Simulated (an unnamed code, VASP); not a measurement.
# AlP5O14 (glassy 83P2O5-17Al2O3 (mol %)) in two plane-wave programs, part 3 of 3

One calculation is typed for both programs; each brings its own data sets. How far apart do they land? Of the first pair: The structure shown is the start of the unnamed-code relaxation below; VASP solves that cell, so the two are compared at the walk's first step.

VASP 6.6.1 and the unnamed code.

So far. Step 3 (VASP: single point, PBE, start cell, pair 1): The run ends at a pressure of 0.49 GPa, with forces up to 6.3 eV/Å.

## Step 6: VASP: single point, PBE, start cell, pair 2

Level of this step: PBE, spin-polarised from a ferromagnetic start; plane waves and PAW (P, Al, O) (VASP).

The same cell, functional, mesh and smearing now go to VASP, with its own data sets.

The input, INCAR:

```
SYSTEM = Al4P19O56
PREC = Accurate
ENCUT = 520
EDIFF = 1E-06
NELM = 200
ISMEAR = -1
SIGMA = 0.025
LREAL = Auto
ALGO = Normal
GGA = PE
NBANDS = 280
ISPIN = 2
MAGMOM = 0 -0 0 -0 0 -0 -0 -0 0 0 -0 0 -0 -0 -0 -0 -0 0 0 0 -0 -0 0 0 0.01 0.37 0 0 0 0 0 0 0.04 0 0.36 0 0.01 0.15 0 0 0 0.09 0 1.13 0 -0 0.33 0.01 0.01 0 0.02 0 0 0 -0 0 0 0 0.01 0.04 0.34 0 -0 0.02 -0 0.01 0 -0 0 0 -0 0.34 0 0 0.03 0 0.45 0.03 0
LORBIT = 11
LWAVE = .FALSE.
LCHARG = .FALSE.
ISIF = 2
LASPH = .TRUE.
GGA_COMPAT = .FALSE.
NCORE = 2
```

The input, POSCAR:

```
Al4P19O56
1.0
   10.1378800000      0.0000000000      0.0000000000
    0.0000000000     10.1378800000      0.0000000000
    0.0000000000      0.0000000000     10.1378800000
P Al O
19 4 56
Direct
    0.8946051837      0.7927890249      0.9362509716
    0.9458387750      0.3953489290      0.4047690444
    0.8243340817      0.6161741903      0.7113321523
    0.2034843577      0.4483679033      0.0815653766
    0.0394954369      0.6971378631      0.1733597162
    0.5397380912      0.2450315056      0.0085323559
    0.8767710803      0.9873957869      0.3704226130
    0.3285400892      0.6609074086      0.6227534751
    0.3847155421      0.8979589421      0.8050598350
    0.2588312349      0.3946584493      0.7724494668
    0.7773222804      0.2126973292      0.2197106298
    0.8165020695      0.0622911299      0.6512209653
    0.9612759275      0.3329098391      0.7070117224
    0.9366652594      0.3417972988      0.0205565661
    0.4639234238      0.8677455247      0.3021243100
    0.1316646084      0.9972104621      0.9125083351
    0.2804235205      0.2758367627      0.3260444985
    0.5202468366      0.5979455271      0.3850311900
    0.4912368266      0.5328727505      0.0835677676
    0.5953217043      0.8150816542      0.0228055570
    0.1726791006      0.9874253789      0.2244256196
    0.5160250467      0.1629827932      0.7136107352
    0.8305779907      0.6711462357      0.4166748867
    0.1180325670      0.0953059219      0.8081472655
    0.2042636133      0.7042004837      0.5643684873
    0.2710034051      0.3355533899      0.4576203309
    0.1224023169      0.3693868935      0.7002746136
    0.5637174636      0.6451842002      0.0174296796
    0.8796513670      0.6775676966      0.5868978524
    0.5947397286      0.2134371289      0.8709611872
    0.7558582268      0.8458967753      0.9522405079
    0.2423287709      0.8858065000      0.8703002995
    0.2057728046      0.1559990846      0.2831755752
    0.2236266359      0.4149092315      0.9236447857
    0.4402005153      0.2418848911      0.3096505384
    0.8508682289      0.0806282970      0.4931997617
    0.5187277814      0.9178053005      0.4269334417
    0.6772027288      0.2578251074      0.3547191326
    0.8185340525      0.8533934116      0.3903182914
    0.4867881648      0.8912316974      0.9136525585
    0.1137713210      0.5765899774      0.1048838613
    0.6692720766      0.0738615963      0.6713632436
    0.8738612018      0.2007717590      0.7133049513
    0.5229594353      0.2326225996      0.5498881423
    0.6540716600      0.6608679527      0.3952305610
    0.3082498511      0.5356938532      0.7259505932
    0.4515934298      0.6278235686      0.5388010117
    0.4145837197      0.1820301680      0.0449304983
    0.9625483829      0.3204910691      0.5429833456
    0.1313588245      0.8116687118      0.1710909973
    0.5332179903      0.5114185609      0.2282429857
    0.3334326309      0.9265546643      0.2558523084
    0.1552296930      0.0384399894      0.0537291820
    0.3401796036      0.5561912352      0.0632479374
    0.7879458033      0.0589570995      0.2553295166
    0.6843146693      0.6209582280      0.7464085193
    0.9204488512      0.7189570206      0.0705078379
    0.5627803841      0.8674298769      0.1822274479
    0.6491692543      0.2224330925      0.1245723958
    0.8292858073      0.4886721879      0.4182235339
    0.5310873674      0.4449845530      0.4432386258
    0.9180223084      0.6861395085      0.8280034879
    0.4033486291      0.0213160937      0.7233169065
    0.3613970574      0.2917967070      0.7528793002
    0.8502270692      0.4556771238      0.0475148650
    0.9689402518      0.6692819406      0.2990467435
    0.4233330834      0.7028787084      0.3143359361
    0.8770275442      0.2078639716      0.0808847609
    0.0188500949      0.9925842484      0.3260247705
    0.9773443757      0.3167131590      0.8742064416
    0.8786846954      0.4653438391      0.7201801560
    0.8966273027      0.2800092327      0.2997273592
    0.5345496297      0.4061894597      0.0051292775
    0.0026139587      0.8981562220      0.9258839126
    0.3963156005      0.7644694946      0.7256152174
    0.0799279534      0.3439081938      0.0897820846
    0.0711391336      0.4419464425      0.3500929188
    0.8841197568      0.9447241435      0.7015174770
    0.2804432485      0.3835121347      0.2003673352
```

The input, KPOINTS:

```
Automatic mesh
0
Gamma
1 1 1
0 0 0
```

Potentials, in the order of the species: P, Al and O (PBE family, release 64).

The run is started by

```sh
> mpirun -np 8 vasp_gam
```

Numbers of over 12 decimals in the logs are rounded to 6 here.

What it wrote:

```text
[banner, memory and clock lines left out]
running    8 mpi-ranks, on    1 nodes
[...]
LDA part: xc-table for (Slater+PW92), standard interpolation
 POSCAR, INCAR and KPOINTS ok, starting setup
[...]
entering main loop
       N       E                     dE             d eps       ncg     rms          rms(c)
DAV:   1     0.422017838812E+04    0.42202E+04   -0.26997E+05  1128   0.156E+03
DAV:   2    -0.278019279296E+03   -0.44982E+04   -0.43755E+04  1376   0.387E+02
DAV:   3    -0.615253708245E+03   -0.33723E+03   -0.33363E+03  1328   0.113E+02
DAV:   4    -0.622480668450E+03   -0.72270E+01   -0.71831E+01  1384   0.176E+01
[...]
DAV:   8    -0.553784687050E+03    0.31353E+01   -0.19671E+02  1560   0.128E+01    0.237E+01
DAV:   9    -0.552498316579E+03    0.12864E+01   -0.10983E+02  1424   0.979E+00    0.246E+01
DAV:  10    -0.549089199013E+03    0.34091E+01   -0.70606E+01  1472   0.752E+00    0.163E+01
[... 131 further cycles ...]
DAV: 142    -0.547261844446E+03   -0.98121E-03   -0.41421E-03  1288   0.123E-01    0.346E-01
DAV: 143    -0.547261722316E+03    0.12213E-03   -0.24279E-03  1312   0.746E-02    0.227E-01
DAV: 144    -0.547261835504E+03   -0.11319E-03   -0.48210E-04  1328   0.409E-02    0.229E-01
DAV: 145    -0.547261816488E+03    0.19016E-04   -0.91676E-05  1336   0.169E-02    0.217E-01
[...]
DAV: 149    -0.547261752767E+03   -0.19598E-04   -0.15332E-04  1296   0.187E-02    0.349E-02
DAV: 150    -0.547261760274E+03   -0.75074E-05   -0.18952E-05  1264   0.818E-03    0.230E-02
DAV: 151    -0.547261761109E+03   -0.83422E-06   -0.66931E-06   896   0.421E-03
   1 F= -.54726176E+03 E0= -.54724497E+03  d E =-.335792E-01  mag=     2.9996
```

Parts of OUTCAR (step 6):

```text
  FREE ENERGIE OF THE ION-ELECTRON SYSTEM (eV)
  ---------------------------------------------------
  free  energy   TOTEN  =      -547.2617611086 eV

  energy  without entropy=     -547.2281818654  energy(sigma->0) =     -547.24497149

 magnetization (x)
# of ion       s       p       d       tot
------------------------------------------
    1       -0.000  -0.000   0.000  -0.000
    2       -0.001  -0.000   0.000  -0.001
    3       -0.000  -0.000   0.000  -0.000
    4       -0.000   0.000   0.000  -0.000
    5        0.000  -0.000   0.000  -0.000
    6       -0.000  -0.000   0.000  -0.001
    7       -0.000  -0.000   0.000  -0.000
    8        0.000   0.001   0.000   0.001
    9        0.000   0.000   0.000   0.000
   10        0.000   0.000   0.000   0.000
   11        0.005   0.011   0.000   0.016
   12       -0.000  -0.001   0.000  -0.002
   13       -0.000  -0.000   0.000  -0.000
[...]
--------------------------------------------------
tot          0.030   2.436   0.000   2.467

[... 1 part as in an earlier step ...]
```

The gap is under twice the smearing width, so the edge states are partly filled and the run can't tell a small gap from a semimetal.

## Step 7: Differences

What differs besides the data sets and the points named for the pairs above, as far as they apply: VASP starts from the moments at which the unnamed code ended. Total energies have different zeros and are not compared.

Forces on 7 of the 79 atoms, those with the largest forces and the largest differences (eV/Å; atoms numbered as in POSCAR):

| atom | unnamed code x, y, z | VASP x, y, z |
| --- | --- | --- |
| P2 | -1.226, -0.407, 0.435 | -1.329, -0.563, 0.396 |
| P11 | -1.706, 0.326, 1.119 | -1.946, 0.312, 1.376 |
| P17 | 3.064, -0.894, -1.841 | 3.066, -0.936, -1.926 |
| P18 | 0.197, -1.669, -0.097 | 0.275, -1.556, -0.083 |
| O35 | -1.871, 0.020, 0.462 | -1.977, 0.014, 0.421 |
| O38 | 1.434, -0.212, -2.146 | 1.747, -0.216, -2.364 |
| O61 | -0.653, 1.755, -0.664 | -0.707, 1.789, -0.634 |

The forces differ by 62 meV/Å r.m.s., which is 12.8 % of the r.m.s. force of 0.485 eV/Å (both taken over all components). VASP's last cycles still show a density residual of 2e-03, so its state may not be settled. Moments aren't recorded for both runs of this pair, so they may hold unlike magnetic states.

## Step 8: unnamed code: relaxation, PBE

This run makes the geometry at which the two programs are then compared.

The structure compared here is the end of the unnamed-code relaxation.

This is the run of step 5 again, met here at its other cell.

## Step 9: VASP: single point, PBE, relaxed atoms in a fixed cell, pair 3

The same cell, functional, mesh and smearing now go to VASP, with its own data sets.

INCAR is that of step 6.

The input, POSCAR:

```
Al4P19O56
1.0
   10.1378800000      0.0000000000      0.0000000000
    0.0000000000     10.1378800000      0.0000000000
    0.0000000000      0.0000000000     10.1378800000
P Al O
19 4 56
Direct
    0.9182900000      0.7873600000      0.9316300000
    0.9589600000      0.3875200000      0.4269100000
    0.8219700000      0.6166700000      0.7248400000
    0.2123000000      0.4387700000      0.0916800000
    0.0587000000      0.6928400000      0.1850100000
    0.5286700000      0.2173900000      0.0064900000
    0.8863900000      0.9862200000      0.3759900000
    0.3012100000      0.6650300000      0.6316500000
    0.3689600000      0.9016400000      0.7984800000
    0.2456100000      0.4041800000      0.7824800000
    0.7590300000      0.1810500000      0.1890300000
    0.7899900000      0.0783000000      0.6425500000
    0.9482900000      0.3332900000      0.7228300000
    0.9368900000      0.3519900000      0.0340000000
    0.4854800000      0.8843100000      0.2488400000
    0.1317300000      0.0043100000      0.9274400000
    0.2941000000      0.2610400000      0.3325600000
    0.5312100000      0.6130500000      0.3494400000
    0.5109800000      0.5081600000      0.0816800000
    0.6090900000      0.7839600000      0.9694300000
    0.1777900000      0.9849900000      0.2339300000
    0.4867300000      0.1763600000      0.7028200000
    0.8393300000      0.6680900000      0.4212300000
    0.1225500000      0.1083900000      0.8280700000
    0.1891500000      0.6541300000      0.5415700000
    0.2510900000      0.3237600000      0.4632400000
    0.1070800000      0.3870700000      0.7164300000
    0.5858400000      0.6165800000      0.0140800000
    0.8695300000      0.6765800000      0.5972100000
    0.5662600000      0.1944100000      0.8626600000
    0.7789800000      0.8368000000      0.9497400000
    0.2735800000      0.9277200000      0.9214900000
    0.2050300000      0.1546200000      0.2798600000
    0.2159200000      0.4028500000      0.9357700000
    0.4397400000      0.2236400000      0.3439700000
    0.8486100000      0.0854500000      0.4917700000
    0.5669600000      0.9409000000      0.3548500000
    0.7139800000      0.2810000000      0.2849000000
    0.8359800000      0.8499700000      0.4017400000
    0.4945900000      0.8402900000      0.8501900000
    0.1401700000      0.5775600000      0.1151500000
    0.6448600000      0.1165600000      0.6314200000
    0.8598400000      0.1997700000      0.7278900000
    0.5019400000      0.2790500000      0.5528400000
    0.6687300000      0.6607700000      0.3761700000
    0.2920800000      0.5486400000      0.7516800000
    0.4474800000      0.6795400000      0.5972000000
    0.3944900000      0.1857500000      0.0505900000
    0.9622500000      0.3119000000      0.5644700000
    0.1529100000      0.8019800000      0.2106600000
    0.5444200000      0.5027600000      0.2319800000
    0.3492600000      0.9448000000      0.2277600000
    0.1078900000      0.0242400000      0.0729400000
    0.3618700000      0.5286000000      0.0565100000
    0.8090100000      0.0433900000      0.2455100000
    0.6885100000      0.6422400000      0.7763500000
    0.9587800000      0.7336300000      0.0696300000
    0.5549400000      0.8650900000      0.1127500000
    0.6422100000      0.1406800000      0.0899700000
    0.8476400000      0.4866600000      0.4347500000
    0.4572600000      0.5313600000      0.4515800000
    0.9335900000      0.6689400000      0.8334000000
    0.3916300000      0.0238600000      0.7158200000
    0.3454600000      0.3012200000      0.7500500000
    0.8583900000      0.4707100000      0.0599900000
    0.9695800000      0.6514500000      0.2941200000
    0.4443300000      0.7253600000      0.2882400000
    0.8715800000      0.2149500000      0.0814700000
    0.0318400000      0.9915700000      0.3462900000
    0.9669500000      0.3208600000      0.8857700000
    0.8537700000      0.4600300000      0.7268900000
    0.9430700000      0.2798200000      0.3228800000
    0.5662300000      0.3740300000      0.0277400000
    0.0251100000      0.8858100000      0.8848900000
    0.2804600000      0.7972500000      0.7238200000
    0.0779300000      0.3458400000      0.1049100000
    0.0947500000      0.4490700000      0.3964700000
    0.8243200000      0.9527500000      0.7059300000
    0.2840700000      0.3805100000      0.2148800000
```

KPOINTS is that of step 6.

The run is started by

```sh
> mpirun -np 8 vasp_gam
```

What it wrote:

```text
[... set-up lines as in an earlier step ...]
 entering main loop
       N       E                     dE             d eps       ncg     rms          rms(c)
DAV:   1     0.421710510836E+04    0.42171E+04   -0.27016E+05  1136   0.156E+03
DAV:   2    -0.281408071396E+03   -0.44985E+04   -0.43798E+04  1376   0.387E+02
DAV:   3    -0.618319845270E+03   -0.33691E+03   -0.33352E+03  1320   0.113E+02
DAV:   4    -0.625600131810E+03   -0.72803E+01   -0.72357E+01  1376   0.176E+01
[...]
DAV:  31    -0.550638458849E+03    0.20697E-05   -0.22347E-06  1008   0.577E-03    0.124E-02
DAV:  32    -0.550638457592E+03    0.12564E-05   -0.35040E-06  1160   0.627E-03    0.681E-03
DAV:  33    -0.550638456965E+03    0.62706E-06   -0.11552E-06   872   0.425E-03
   1 F= -.55063846E+03 E0= -.55063545E+03  d E =-.602096E-02  mag=     4.9880
```

OUTCAR, selected parts (step 9):

```text
  FREE ENERGIE OF THE ION-ELECTRON SYSTEM (eV)
  ---------------------------------------------------
  free  energy   TOTEN  =      -550.6384569654 eV

  energy  without entropy=     -550.6324360049  energy(sigma->0) =     -550.63544649

 magnetization (x)
# of ion       s       p       d       tot
------------------------------------------
    1        0.000  -0.000   0.000  -0.000
    2       -0.005  -0.013   0.000  -0.018
    3       -0.000  -0.000   0.000  -0.000
    4       -0.000   0.000   0.000   0.000
    5       -0.000   0.000   0.000   0.000
    6       -0.000  -0.000   0.000  -0.000
    7       -0.000  -0.000   0.000  -0.000
    8       -0.002  -0.004   0.000  -0.006
    9       -0.000  -0.000   0.000  -0.000
   10       -0.000   0.001   0.000   0.001
   11       -0.001  -0.003   0.000  -0.004
   12       -0.000  -0.001   0.000  -0.001
   13       -0.000  -0.000   0.000  -0.001
[...]
--------------------------------------------------
tot          0.073   4.107   0.000   4.180

[... 1 part as in an earlier step ...]
```

The run ends at a pressure of -0.68 GPa, with forces up to 0.14 eV/Å.

## Step 10: Differences

What differs besides the data sets and the points named for the pairs above, as far as they apply: site moments are counted in spheres of each program's own size. Total energies have different zeros and are not compared.

Compared:

| quantity | unnamed code | VASP | difference |
| --- | --- | --- | --- |
| total moment (μB) | 4.99 | 4.99 | 0.00 |
| moment on O44 (μB) | 1.13 | 1.11 | +0.02 |
| moment on O77 (μB) | 0.45 | 0.51 | -0.06 |
| moment on O26 (μB) | 0.37 | 0.43 | -0.05 |
| moment on O35 (μB) | 0.36 | 0.42 | -0.05 |
| moment on O61 (μB) | 0.34 | 0.40 | -0.05 |
| moment on O72 (μB) | 0.34 | 0.40 | -0.05 |
| moment on O47 (μB) | 0.33 | 0.38 | -0.05 |
| moment on O38 (μB) | 0.15 | 0.18 | -0.03 |

Forces on 8 of the 79 atoms, those with the largest forces and the largest differences (eV/Å; atoms numbered as in POSCAR):

| atom | unnamed code x, y, z | VASP x, y, z |
| --- | --- | --- |
| P17 | -0.019, 0.012, -0.003 | -0.090, -0.001, -0.088 |
| P19 | 0.004, -0.008, 0.014 | 0.112, 0.022, -0.038 |
| O28 | -0.011, 0.008, 0.001 | -0.093, -0.063, 0.068 |
| O29 | -0.033, -0.013, 0.020 | -0.072, -0.077, 0.086 |
| O33 | -0.002, -0.025, 0.003 | 0.088, 0.047, 0.044 |
| O45 | -0.015, -0.002, 0.010 | -0.112, -0.054, -0.014 |
| O52 | 0.011, -0.007, -0.018 | 0.100, -0.061, 0.004 |
| O60 | 0.024, -0.011, 0.001 | 0.120, -0.075, 0.004 |

The forces differ by 44 meV/Å r.m.s., where the r.m.s. force is 0.010 eV/Å in the unnamed code and 0.046 eV/Å in VASP: the atoms lie near their places of rest in the unnamed code, so a percentage would say little (all taken over all components).

## Step 11: Outcome

```json
{
 "r.m.s. force difference (single point, PBE, start cell, pair 1)": "3.8 % of the r.m.s. force",
 "r.m.s. force difference (single point, PBE, start cell, pair 2)": "13 % of the r.m.s. force",
 "r.m.s. force difference (single point, PBE, relaxed atoms in a fixed cell, pair 3)": "44 meV/Å"
}
```

What this shows: The r.m.s. force difference is 13 % of the r.m.s. force (single point, PBE, start cell, pair 2), beyond the 3 % picked in this series as the mark of a large difference. What causes the difference of the single point, PBE, start cell, pair 1 pair stays open here. What causes the difference of the single point, PBE, start cell, pair 2 pair stays open here. What causes the difference of the single point, PBE, relaxed atoms in a fixed cell, pair 3 pair stays open here. 2 further pairs of this series are not shown here. How closely two codes agree says nothing of how well the functional describes the real material.

[Lines on the potential files, build, host, timing and source positions are cut from VASP's logs without a mark.]

[Logs are printed without paths, hosts, clocks, repeated set-up lines and the standing remarks that a program may print on its own settings, such as how far it seeks lower states.]

[Hosts, paths, dates, database ids (printed as entryN), source tags and the programs' standing remarks are cut or masked in the printed files.]

[VASP runs that did not converge can be left out without a line of their own.]
